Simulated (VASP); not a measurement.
All values below come from LDA (Ceperley-Alder, Perdew-Zunger), VASP's LDA PAW potentials (set 64) (plane waves; VASP).

VASP ran on this input.

KPOINTS:
```
Automatic mesh
0
Gamma
5 7 7
0 0 0
```

INCAR:
```
ALGO  =  Normal
EDIFF  =  1E-6
EDIFFG  =  -0.01
ENCUT  =  500
IBRION  =  2
ISIF  =  3
ISMEAR  =  1
LASPH  =  .TRUE.
LATTICE_CONSTRAINTS  =  .FALSE. .FALSE. .TRUE.
LCHARG  =  .FALSE.
LMAXMIX  =  4
LREAL  =  .FALSE.
LWAVE  =  .FALSE.
NELM  =  100
NSW  =  30
PREC  =  Accurate
SIGMA  =  0.1
SYSTEM  =  InAs
```

**POSCAR**
```
InAs
1.0
  5.8364394209   0.0000000000   0.0000000000
  0.0000000000   4.1417203911   0.0000000000
  0.0000000000   0.0000000000   4.3722903923
In As
2 2
Cart
  0.0000000000   0.0000000000   0.0000000000
  2.9182197104   2.0708601955   2.1861451962
  1.4591098552   0.0000000000   2.1861451962
  4.3773295657   2.0708601955   0.0000000000
```

POTCAR, in this order: In_d As (LDA.64 set). Program: vasp_std.

What VASP printed:

File OSZICAR:
```
       N       E                     dE             d eps       ncg     rms          rms(c)
DAV:   1     0.292271087333E+03    0.29227E+03   -0.16386E+04  2112   0.178E+03
DAV:   2     0.110636072870E+02   -0.28121E+03   -0.27634E+03  2160   0.412E+02
DAV:   3    -0.174943500576E+02   -0.28558E+02   -0.28078E+02  2620   0.148E+02
DAV:   4    -0.185695437951E+02   -0.10752E+01   -0.10738E+01  2444   0.315E+01
DAV:   5    -0.186247939389E+02   -0.55250E-01   -0.55239E-01  3314   0.636E+00    0.728E+00
DAV:   6    -0.180385628128E+02    0.58623E+00   -0.11129E+00  2892   0.161E+01    0.392E+00
DAV:   7    -0.179582416142E+02    0.80321E-01   -0.49021E-01  3276   0.512E+00    0.873E-01
DAV:   8    -0.179502906076E+02    0.79510E-02   -0.53384E-02  3222   0.305E+00    0.513E-01
DAV:   9    -0.179497210774E+02    0.56953E-03   -0.28784E-03  3234   0.703E-01    0.259E-01
DAV:  10    -0.179496676840E+02    0.53393E-04   -0.64375E-04  3210   0.351E-01    0.948E-02
DAV:  11    -0.179496550337E+02    0.12650E-04   -0.29241E-04  2880   0.267E-01    0.388E-02
DAV:  12    -0.179496506354E+02    0.43983E-05   -0.20230E-05  2660   0.409E-02    0.959E-03
DAV:  13    -0.179496508142E+02   -0.17879E-06   -0.34938E-06  2210   0.120E-02
   1 F= -.17949651E+02 E0= -.17949659E+02  d E =-.179497E+02
       N       E                     dE             d eps       ncg     rms          rms(c)
DAV:   1    -0.180127905348E+02   -0.63140E-01   -0.94126E+00  3098   0.241E+01    0.177E+00
DAV:   2    -0.179880198229E+02    0.24771E-01   -0.34941E-01  3240   0.761E+00    0.623E-01
DAV:   3    -0.179773426259E+02    0.10677E-01   -0.25734E-02  3162   0.232E+00    0.312E-01
DAV:   4    -0.179761055397E+02    0.12371E-02   -0.46624E-03  3050   0.701E-01    0.178E-01
DAV:   5    -0.179760275668E+02    0.77973E-04   -0.54632E-04  2980   0.293E-01    0.470E-02
DAV:   6    -0.179760325766E+02   -0.50098E-05   -0.65005E-05  2540   0.867E-02    0.282E-02
DAV:   7    -0.179760323917E+02    0.18490E-06   -0.23445E-06  1954   0.219E-02
   2 F= -.17976032E+02 E0= -.17975971E+02  d E =-.263816E-01
       N       E                     dE             d eps       ncg     rms          rms(c)
DAV:   1    -0.179773280373E+02   -0.12955E-02   -0.16063E-01  3240   0.343E+00    0.218E-01
DAV:   2    -0.179768348865E+02    0.49315E-03   -0.48594E-03  2882   0.101E+00    0.795E-02
DAV:   3    -0.179766504885E+02    0.18440E-03   -0.58841E-04  3212   0.362E-01    0.373E-02
DAV:   4    -0.179766388633E+02    0.11625E-04   -0.80477E-05  2766   0.849E-02    0.206E-02
DAV:   5    -0.179766364828E+02    0.23805E-05   -0.63880E-06  2640   0.406E-02    0.578E-03
DAV:   6    -0.179766366117E+02   -0.12887E-06   -0.18310E-06  1428   0.139E-02
   3 F= -.17976637E+02 E0= -.17976577E+02  d E =-.269858E-01
       N       E                     dE             d eps       ncg     rms          rms(c)
DAV:   1    -0.180001891166E+02   -0.23553E-01   -0.95291E-01  3052   0.126E+01    0.897E-01
DAV:   2    -0.179848140897E+02    0.15375E-01   -0.51780E-02  2890   0.394E+00    0.367E-01
DAV:   3    -0.179809697442E+02    0.38443E-02   -0.11978E-02  2986   0.179E+00    0.169E-01
DAV:   4    -0.179808607643E+02    0.10898E-03   -0.14502E-03  2798   0.385E-01    0.887E-02
DAV:   5    -0.179808070853E+02    0.53679E-04   -0.10639E-04  3510   0.158E-01    0.453E-02
DAV:   6    -0.179808074250E+02   -0.33971E-06   -0.29862E-05  3132   0.490E-02    0.126E-02
DAV:   7    -0.179808072755E+02    0.14956E-06   -0.17498E-06  1468   0.258E-02
   4 F= -.17980807E+02 E0= -.17980745E+02  d E =-.417066E-02
       N       E                     dE             d eps       ncg     rms          rms(c)
DAV:   1    -0.179870653587E+02   -0.62579E-02   -0.26827E-01  3132   0.658E+00    0.476E-01
DAV:   2    -0.179826361419E+02    0.44292E-02   -0.13583E-02  2846   0.209E+00    0.194E-01
DAV:   3    -0.179815472743E+02    0.10889E-02   -0.31717E-03  2962   0.934E-01    0.875E-02
DAV:   4    -0.179815164126E+02    0.30862E-04   -0.40256E-04  2760   0.203E-01    0.476E-02
DAV:   5    -0.179815024873E+02    0.13925E-04   -0.26898E-05  3546   0.755E-02    0.245E-02
DAV:   6    -0.179815024040E+02    0.83335E-07   -0.75349E-06  2650   0.259E-02
   5 F= -.17981502E+02 E0= -.17981441E+02  d E =-.486579E-02
       N       E                     dE             d eps       ncg     rms          rms(c)
DAV:   1    -0.179816660973E+02   -0.16361E-03   -0.69575E-03  3120   0.106E+00    0.771E-02
DAV:   2    -0.179815497488E+02    0.11635E-03   -0.35860E-04  2794   0.342E-01    0.315E-02
DAV:   3    -0.179815212557E+02    0.28493E-04   -0.84505E-05  2952   0.152E-01    0.147E-02
DAV:   4    -0.179815205164E+02    0.73929E-06   -0.10570E-05  2630   0.333E-02    0.810E-03
DAV:   5    -0.179815200606E+02    0.45583E-06   -0.37934E-07  1182   0.126E-02
   6 F= -.17981520E+02 E0= -.17981459E+02  d E =-.488345E-02
```

**OUTCAR**
```
------------------------ aborting loop because EDIFF is reached ----------------------------------------
  FORCE on cell =-STRESS in cart. coord.  units (eV):
  Direction    XX          YY          ZZ          XY          YZ          ZX
  --------------------------------------------------------------------------------------
  Total        1.9332287      2.7102259     -0.0128934      0.0000000      0.0000000      0.0000000
  in kB       29.2806534     41.0490408     -0.1952826      0.0000000      0.0000000      0.0000000
  external PRESSURE =      23.3781372 kB  Pullay stress =       0.0000000 kB
  volume of cell :      105.78
      direct lattice vectors                 reciprocal lattice vectors
     5.836439421  0.000000000  0.000000000     0.171337339  0.000000000  0.000000000
     0.000000000  4.141720391  0.000000000     0.000000000  0.241445560  0.000000000
     0.000000000  0.000000000  4.376070398     0.000000000  0.000000000  0.228515519
  FREE ENERGIE OF THE ION-ELECTRON SYSTEM (eV)
  ---------------------------------------------------
  free  energy   TOTEN  =       -17.9815200606 eV

  energy  without entropy=      -17.9813368392  energy(sigma->0) =      -17.98145899

 reached required accuracy - stopping structural energy minimisation
```
(Selected blocks of OUTCAR.)

File CONTCAR:
```
InAs
   1.00000000000000
     5.8364394208999997    0.0000000000000000    0.0000000000000000
     0.0000000000000000    4.1417203910999998    0.0000000000000000
     0.0000000000000000    0.0000000000000000    4.3760703975596922
  In              As
     2     2
Direct
     0.0053016060231574    1.0000000000000000    0.0000000000000000
     0.5053016060231573    0.5000000000000000    0.5000000000000000
     0.2446983939768426    1.0000000000000000    0.5000000000000000
     0.7446983939768427    0.5000000000000000    1.0000000000000000
```

The compound is InAs in the zinc blende structure. This cell is a film held at an in-plane strain of -3 % and -3 %. Symmetry was kept, so distortions that lower it aren't found.
